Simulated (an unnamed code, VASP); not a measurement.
# Cross-check of ZrSeS between VASP and the unnamed code, part 3 of 3

Aim: how closely do two programs agree when they are given the same cell, functional and k mesh? The cell is taken from a series of runs on this material, whose earlier steps may have relaxed, scaled, displaced or heated it; both programs get it as it stands.

VASP 6.6.1 and the unnamed code.

So far: The starting structure; the unnamed code: zone-centre phonons, PBEsol, pair 1; VASP: zone-centre phonons, PBEsol, pair 1; Side by side.

## 5. The unnamed code: zone-centre phonons, PBEsol, pair 2

Level of this step: the unnamed code beside VASP: Kohn-Sham DFT, plane waves, PBEsol (unnamed code).

Second derivatives magnify differences that forces hide, and they need a tight electronic threshold.

The cell is taken from a series of runs on this material, whose earlier steps may have relaxed, scaled, displaced or heated it; both programs get it as it stands.

Input file input.yaml:

```yaml
crystal:
  lattice:
    - [3.6484808095, 0.0, 0.0]
    - [-1.8242404047, 3.1915929962, 0.0]
    - [0.0, 0.0, 30.0]
  atoms:
    - { symbol: Zr, position: [0.0001812874, 0.0003625747, 0.3349125816] }
    - { symbol: S, position: [0.3324216871, 0.6648433743, 0.381554449] }
    - { symbol: Se, position: [0.6673970255, 0.334794051, 0.2801996361] }
  periodic: [true, true, false]
kpoints:
  mp_grid: { grid: [12, 12, 1] }
hamiltonian:
  xc: pbesol
  pseudopotentials: { kind: paw, paw: { folder: soft_1 }, xc_functional: pbe }
scf:
  occupations: { method: fixed }
output:
  eigenvalues: true
phonons:
  method: dfpt
```

Launch:

```
$ dft run input.yaml --threads 4 --pin off --max-ram 16384MiB --backend cpu --events-out ev --progress --plain --runs-dir out
```

Numbers of over 12 decimals in the logs are rounded to 6 here.

Output:

```text
[...]
Crystal: 3 atoms, lattice volume = 349.334 Å³
Basis set: ecut = 420 eV, 6781 PW (Γ), exchange–correlation on 50×50×432 points (8 copies of the dense FFT grid, shifted against one another)
Bands: 21, of which v1, the nominal top of the filled ones, is band 17 counted from 1 (16 counted from 0)
Symmetry: 2 space group operations
k-points: 43 of 144 (time reversal used)
[...]
k-point 2: bands = [... 13 lower, -8.5144, -7.4371, -6.5988, -6.3649, -4.6192, -3.7261, -3.3550, -1.8267]
  k-point 42: bands = [... 13 lower, -8.7092, -8.2118, -8.0696, -7.2758, -4.0338, -3.5170, -2.5774, -1.5534]
[...]
ASR residual: 1.391e-4 → 0.000e0 eV/Å²; symmetrization residual: 4.974e-6 eV/Å²
  ASR residual per site (eV/Å²): 1.39e-4 8.87e-5 6.90e-5
  Γ frequencies (cm⁻¹): 0.00 0.00 0.00 115.96 116.16 223.67 223.67 229.42 323.00
[...]
[key lines of the parts left out:]
SCF converged after 14 iterations
Free energy (F): -10442.099652 eV
Fermi energy:    -5.709052 eV
```

The job ended after 1.9 min (4 threads of Arm Neoverse V1, shared host; peak memory 1.5 GiB).

## 6. VASP: zone-centre phonons, PBEsol, pair 2

The same cell, functional and mesh now go to VASP, with its own data sets.

Input file INCAR:

```
SYSTEM = ZrSeS
PREC = Accurate
ENCUT = 500
EDIFF = 1E-08
NELM = 120
ISMEAR = 0
SIGMA = 0.01
LREAL = .FALSE.
ALGO = Normal
GGA = PS
NBANDS = 18
LASPH = .TRUE.
LORBIT = 11
LWAVE = .FALSE.
LCHARG = .FALSE.
ISIF = 2
IBRION = 8
GGA_COMPAT = .FALSE.
EFERMI = MIDGAP
NELMDL = -8
KPAR = 2
```

Input file POSCAR:

```
ZrSeS
1.0
    3.6484808095      0.0000000000      0.0000000000
   -1.8242404047      3.1915929962      0.0000000000
    0.0000000000      0.0000000000     30.0000000000
Zr S Se
1 1 1
Direct
    0.0001812874      0.0003625747      0.3349125816
    0.3324216872      0.6648433743      0.3815544490
    0.6673970256      0.3347940510      0.2801996361
```

Input file KPOINTS:

```
Automatic mesh
0
Gamma
12 12 1
0 0 0
```

Potentials, in the order of the species: Zr_sv, S and Se (PBE family, release 64).

Launch:

```
$ mpirun -np 2 vasp_std
```

Output:

```text
[banner, memory and clock lines left out]
running    2 mpi-ranks, on    1 nodes
[...]
[... a notice as in an earlier step ...]

 LDA part: xc-table for (Slater+PW92), standard interpolation
 POSCAR, INCAR and KPOINTS ok, starting setup
[...]
entering main loop
       N       E                     dE             d eps       ncg     rms          rms(c)
DAV:   1     0.161746272913E+03    0.16175E+03   -0.97770E+03  2052   0.933E+02
DAV:   2    -0.235615675320E+01   -0.16410E+03   -0.15975E+03  2108   0.212E+02
DAV:   3    -0.227685023457E+02   -0.20412E+02   -0.20285E+02  2846   0.671E+01
DAV:   4    -0.233642610448E+02   -0.59576E+00   -0.59476E+00  2216   0.107E+01
[...]
DAV:  29    -0.216382654102E+02   -0.47720E-07    0.76756E-10  1384   0.452E-05    0.194E-05
DAV:  30    -0.216382654260E+02   -0.15837E-07    0.88378E-10  1268   0.285E-05    0.110E-05
DAV:  31    -0.216382654297E+02   -0.37239E-08    0.93056E-10  1236   0.149E-05
   1 F= -.21638265E+02 E0= -.21638265E+02  d E =0.000000E+00
[...]
RMM:  15    -0.791384061424E-01   -0.25226E-07    0.62328E-08  4070   0.440E-05    0.539E-06
RMM:  16    -0.791384305159E-01   -0.24373E-07   -0.11315E-07  4116   0.255E-05    0.230E-06
RMM:  17    -0.791384259172E-01    0.45987E-08    0.44359E-08  4095   0.151E-05    0.121E-06
 first order change of Fermi-energy  -0.32486E-01
 force on displaced ion       3 direction 2 :  -0.000  -3.391   0.125
 Linear response progress:
  Degree of freedom:   9/  9
       N       E                     dE             d eps       ncg     rms          rms(c)
RMM:   1    -0.126745396685E+00   -0.12675E+00   -0.16884E-02  3955   0.127E+00
RMM:   2    -0.118998562409E+00    0.77468E-02   -0.71077E-03  3061   0.381E-01    0.171E-01
RMM:   3    -0.119078857408E+00   -0.80295E-04   -0.75430E-04  3202   0.131E-01    0.115E-01
RMM:   4    -0.119224209861E+00   -0.14535E-03   -0.35308E-04  3394   0.737E-02    0.271E-02
[...]
RMM:  18    -0.119228449513E+00   -0.29994E-07   -0.10735E-08  3613   0.297E-05    0.114E-05
RMM:  19    -0.119228459523E+00   -0.10010E-07    0.16444E-08  3917   0.195E-05    0.453E-06
RMM:  20    -0.119228466359E+00   -0.68359E-08   -0.74086E-09  3420   0.142E-05    0.126E-06
 first order change of Fermi-energy  -0.59377E+00
 force on displaced ion       3 direction 3 :   0.000   0.108  -9.516
 Linear response finished
```

Hardware: 2 MPI ranks of Intel Xeon Platinum 8488C (Sapphire Rapids), shared host.

Parts of OUTCAR (step 6):

```text
  Total        0.5816062      0.1487633      0.0501827      0.0000000     -0.0004260     -0.0000000
  in kB        2.6674652      0.6822845      0.2301569      0.0000000     -0.0019539     -0.0000000
  external PRESSURE =       1.1933022 kB  Pullay stress =       0.0000000 kB

 POSITION                                       TOTAL-FORCE (eV/Angst)
 -----------------------------------------------------------------------------------
      0.00000      0.00116     10.04738         0.000000      0.000590      0.008058
      0.00000      2.12191     11.44663        -0.000000     -0.000479      0.018348
      1.82424      1.06853      8.40599        -0.000000     -0.000111     -0.026406
 -----------------------------------------------------------------------------------
    total drift:                               -0.000001      0.000032      0.000025

[... 1 part as in an earlier step ...]

[... 1 further part left out ...]
```

## 7. Side by side

What differs besides the data sets and the points named for the pairs above, as far as they apply: the data sets hold 34 valence electrons in the unnamed code (on its PAW soft_1 files) and 24 in VASP. Total energies have different zeros and are not compared.

Compared:

```
                  quantity  unnamed  VASP  difference
     optical mode 1 (cm⁻¹)   116.0  117.1     -0.99 %
     optical mode 2 (cm⁻¹)   116.2  117.6     -1.18 %
optical mode 3 to 4 (cm⁻¹)   223.7  224.4     -0.31 %
     optical mode 5 (cm⁻¹)   229.4  229.9     -0.22 %
     optical mode 6 (cm⁻¹)   323.0  322.9     +0.02 %
```

Modes are paired by rising frequency, not by their patterns, so a pair may set unlike modes beside each other; they are those without the splitting of longitudinal modes. Where the cell holds vacuum, a pressure given here is an average over it and none of the material.

## 8. Summary of results

```
r.m.s. difference of the optical zone-centre modes, each program's sorted by frequency (zone-centre phonons, PBEsol, pair 1) : 1.1 cm⁻¹
r.m.s. difference of the optical zone-centre modes, each program's sorted by frequency (zone-centre phonons, PBEsol, pair 2) : 0.87 cm⁻¹
difference in optical mode 2 (zone-centre phonons, PBEsol, pair 2)                                                           : -1.2 %
```

The r.m.s. difference of the optical zone-centre modes, each program's sorted by frequency is 1.1 cm⁻¹ (zone-centre phonons, PBEsol, pair 1). The data sets hold unlike numbers of valence electrons (34 in the unnamed code and 24 in VASP), so part of the differences may come from the potentials. Among the rows given in per cent, the largest difference of the zone-centre phonons, PBEsol, pair 2 pair is in optical mode 2, -1.2 %. How closely two codes agree says nothing of how well the functional describes the real material.

[Lines on the potential files, build, host, timing and source positions are cut from VASP's logs without a mark.]

[Logs are printed without paths, hosts, clocks, repeated set-up lines and the standing remarks that a program may print on its own settings, such as how far it seeks lower states.]

[Hosts, paths, dates, database ids (printed as entryN), source tags and the programs' standing remarks are cut or masked in the printed files.]

[VASP runs that did not converge can be left out without a line of their own.]
